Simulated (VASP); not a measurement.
Computed with PBE GGA, VASP's PBE PAW potentials (set 64) (plane waves; VASP).

VASP input:

INCAR:
```
LREAL = F
EDIFF = 1E-6   # SCF stop (eV)
SYSTEM = As
ALGO = Normal   # blocked Davidson
SIGMA = 0.1
LCHARG = F
NELM = 100   # most electronic steps
ENCUT = 400   # plane-wave cut-off (eV)
ISMEAR = 1
GGA = PE
PREC = Accurate
LASPH = T   # aspherical one-centre terms
ISIF = 2   # forces and stress, cell fixed
LMAXMIX = 4   # l cut-off of mixed one-centre charges
LWAVE = F
```

**POSCAR**
```
As
1
    3.5887030000    -1.9171760000     0.0000000000
    3.5887030000     1.9171760000     0.0000000000
    2.6522810000     0.0000000000     3.1786060000
As
2
Direct
  0.2270000000   0.2270000000   0.2270000000
  0.7776690000   0.7776690000   0.7730000000
```

### KPOINTS
```
kpoints
0
Gamma
  14 14 14
0 0 0
```

POTCAR, in this order: As (PBE.64 set). Program: vasp_std.

The resulting files:

**OUTCAR**
```
 ion  position               nearest neighbor table
   1  0.227  0.227  0.227-   2 2.48   2 2.54   2 2.54
   2  0.778  0.778  0.773-   1 2.48   1 2.54   1 2.54
  LATTYP: Found a base centered monoclinic cell.
 ALAT       =     6.6273440428
 B/A-ratio  =     0.5785654065
 C/A-ratio  =     0.6246578579
 COS(beta)  =    -0.5554653734
 Subroutine PRICEL returns:
 Original cell was already a primitive cell.
 Subroutine GETGRP returns: Found  4 space group operations
The static configuration has the point symmetry C_1h.
 The point group associated with its full space group is C_2h.
The dynamic configuration has the point symmetry C_1h.
 Subroutine INISYM returns: Found  4 space group operations
 Subroutine IBZKPT returns following result:
 Found    744 irreducible k-points:

 Following reciprocal coordinates:
            Coordinates               Weight
  0.000000  0.000000  0.000000      1.000000
  0.071429 -0.000000  0.000000      4.000000
  0.142857  0.000000  0.000000      4.000000
  0.214286  0.000000  0.000000      4.000000
  0.285714  0.000000  0.000000      4.000000
  0.357143 -0.000000 -0.000000      4.000000
  0.428571  0.000000  0.000000      4.000000
  0.500000  0.000000 -0.000000      2.000000
  0.071429  0.071429  0.000000      2.000000
  0.142857  0.071429  0.000000      4.000000
  0.214286  0.071429  0.000000      4.000000
  0.285714  0.071429 -0.000000      4.000000
  0.357143  0.071429  0.000000      4.000000
  0.428571  0.071429 -0.000000      4.000000
  0.500000  0.071429 -0.000000      4.000000
 -0.428571  0.071429  0.000000      4.000000
 -0.357143  0.071429  0.000000      4.000000
 -0.285714  0.071429  0.000000      4.000000
 -0.214286  0.071429 -0.000000      4.000000
 -0.142857  0.071429  0.000000      4.000000
 -0.071429  0.071429  0.000000      2.000000
  0.142857  0.142857  0.000000      2.000000
  0.214286  0.142857 -0.000000      4.000000
  0.285714  0.142857  0.000000      4.000000
  0.357143  0.142857 -0.000000      4.000000
  0.428571  0.142857  0.000000      4.000000
  0.500000  0.142857 -0.000000      4.000000
 -0.428571  0.142857  0.000000      4.000000
 -0.357143  0.142857  0.000000      4.000000
 -0.285714  0.142857  0.000000      4.000000
 -0.214286  0.142857  0.000000      4.000000
 -0.142857  0.142857  0.000000      2.000000
  0.214286  0.214286  0.000000      2.000000
  0.285714  0.214286 -0.000000      4.000000
  0.357143  0.214286  0.000000      4.000000
  0.428571  0.214286  0.000000      4.000000
  0.500000  0.214286  0.000000      4.000000
 -0.428571  0.214286  0.000000      4.000000
 -0.357143  0.214286  0.000000      4.000000
 -0.285714  0.214286  0.000000      4.000000
   k-points           NKPTS =    744   k-points in BZ     NKDIM =    744   number of bands    NBANDS=      9
   number of dos      NEDOS =    301   number of ions     NIONS =      2
   total plane-waves  NPLWV =  21952
   dimension x,y,z NGX =    28 NGY =   28 NGZ =   28
   dimension x,y,z NGXF=    56 NGYF=   56 NGZF=   56
   ions per type =               2
   PREC   = accura    normal or accurate (medium, high low for compatibility)
   ISTART =      0    job   : 0-new  1-cont  2-samecut
   ICHARG =      2    charge: 1-file 2-atom 10-const
   ISPIN  =      1    spin polarized calculation?
   LNONCOLLINEAR =      F non collinear calculations
   LSORBIT =      F    spin-orbit coupling
   INIWAV =      1    electr: 0-lowe 1-rand  2-diag
   ENCUT  =  400.0 eV  29.40 Ry    5.42 a.u.   6.64  6.64  6.75*2*pi/ulx,y,z
   NELM   =    100;   NELMIN=  2; NELMDL= -5     # of ELM steps
...
```

### OSZICAR
```
       N       E                     dE             d eps       ncg     rms          rms(c)
DAV:   1     0.253701469326E+02    0.25370E+02   -0.37588E+03 13432   0.749E+02
DAV:   2    -0.830004917981E+01   -0.33670E+02   -0.32628E+02 20279   0.113E+02
DAV:   3    -0.931947444061E+01   -0.10194E+01   -0.10166E+01 16003   0.235E+01
DAV:   4    -0.932428877720E+01   -0.48143E-02   -0.48128E-02 16693   0.170E+00
DAV:   5    -0.932430114592E+01   -0.12369E-04   -0.12368E-04 15320   0.772E-02    0.330E+00
DAV:   6    -0.931217711459E+01    0.12124E-01   -0.82482E-03 15202   0.665E-01    0.199E+00
DAV:   7    -0.930685783085E+01    0.53193E-02   -0.16479E-02 14981   0.983E-01    0.857E-02
DAV:   8    -0.930693303157E+01   -0.75201E-04   -0.10593E-03 13806   0.241E-01    0.378E-02
DAV:   9    -0.930697929426E+01   -0.46263E-04   -0.78570E-05 15646   0.700E-02    0.170E-02
DAV:  10    -0.930698211318E+01   -0.28189E-05   -0.57856E-06 14822   0.176E-02    0.411E-03
DAV:  11    -0.930698218090E+01   -0.67719E-07   -0.13355E-06 10329   0.950E-03
   1 F= -.93069822E+01 E0= -.93070140E+01  d E =0.953167E-04
```

**OUTCAR**
```
------------------------ aborting loop because EDIFF is reached ----------------------------------------
  FORCE on cell =-STRESS in cart. coord.  units (eV):
  Direction    XX          YY          ZZ          XY          YZ          ZX
  --------------------------------------------------------------------------------------
  Total        1.3012925      0.2012751      0.4796817      0.0000000      0.0000000     -0.4775770
  in kB       47.6671649      7.3728335     17.5710434      0.0000000      0.0000000    -17.4939453
  external PRESSURE =      24.2036806 kB  Pullay stress =       0.0000000 kB
  volume of cell :       43.74
      direct lattice vectors                 reciprocal lattice vectors
     3.588703000 -1.917176000  0.000000000     0.139326102 -0.260800260 -0.116255985
     3.588703000  1.917176000  0.000000000     0.139326102  0.260800260 -0.116255985
     2.652281000  0.000000000  3.178606000     0.000000000  0.000000000  0.314603320
 POSITION                                       TOTAL-FORCE (eV/Angst)
 -----------------------------------------------------------------------------------
      2.23134      0.00000      0.72154         0.612419      0.000000     -0.066791
      7.63186      0.00000      2.45706        -0.612419      0.000000      0.066791
 -----------------------------------------------------------------------------------
    total drift:                               -0.000001      0.000000      0.000000
  FREE ENERGIE OF THE ION-ELECTRON SYSTEM (eV)
  ---------------------------------------------------
  free  energy   TOTEN  =        -9.3069821809 eV

  energy  without entropy=       -9.3070774976  energy(sigma->0) =       -9.30701395
```
(Selected blocks of OUTCAR.)

The crystal is As in a distorted a7 structure: the cell is strained and one atom displaced, which lowers the symmetry to C2/m and leaves large forces and an uneven stress. Neither cell nor atoms were relaxed. The run is one of a series of settings (KPOINTS 14×14×14 Γ-centred mesh against the base run), some of them coarse on purpose.
